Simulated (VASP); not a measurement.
Input:

```yaml
crystal:
  lattice:
    - [-1.91075, 1.91075, 6.78919]
    - [1.91075, -1.91075, 6.78919]
    - [1.91075, 1.91075, -6.78919]
  atoms:
    - { symbol: Rb, position: [0.00000, 0.00000, 0.00000] }
    - { symbol: Co, position: [0.75000, 0.25000, 0.50000] }
    - { symbol: Co, position: [0.25000, 0.75000, 0.50000] }
    - { symbol: Se, position: [0.34594, 0.34594, 0.00000] }
    - { symbol: Se, position: [0.65406, 0.65406, 0.00000] }
```

All values below come from PBEsol GGA, VASP's PBE PAW potentials (set 64) (plane waves; VASP). Run with 400 eV cut-off, 13×13×13 Γ-centred mesh, tetrahedra with Blöchl corrections, potentials Rb_sv Co Se.

The cores are frozen, which limits the accuracy of field gradients. The run has a spin-polarised start. Other spin orders were not tried in this run.

Question: Give the principal components of the electric field gradient (V/Å²) and the asymmetry η at each nucleus.

Answer: 
| atom | Vxx | Vyy | Vzz | η |
|---|---|---|---|---|
| Rb1 | 16.2 | 16.2 | -32.3 | 0.00 |
| Co2 | 0.2 | 0.2 | -0.4 | - |
| Co3 | 0.2 | 0.2 | -0.4 | - |
| Se4 | 27.0 | 27.0 | -54.1 | 0.00 |
| Se5 | 27.0 | 27.0 | -54.1 | 0.00 |

The structure comes from a computed database's Co2RbSe2 entry (I4/mmm); how it stands against other phases isn't given here. It was relaxed first, which changed the volume by -7 %.
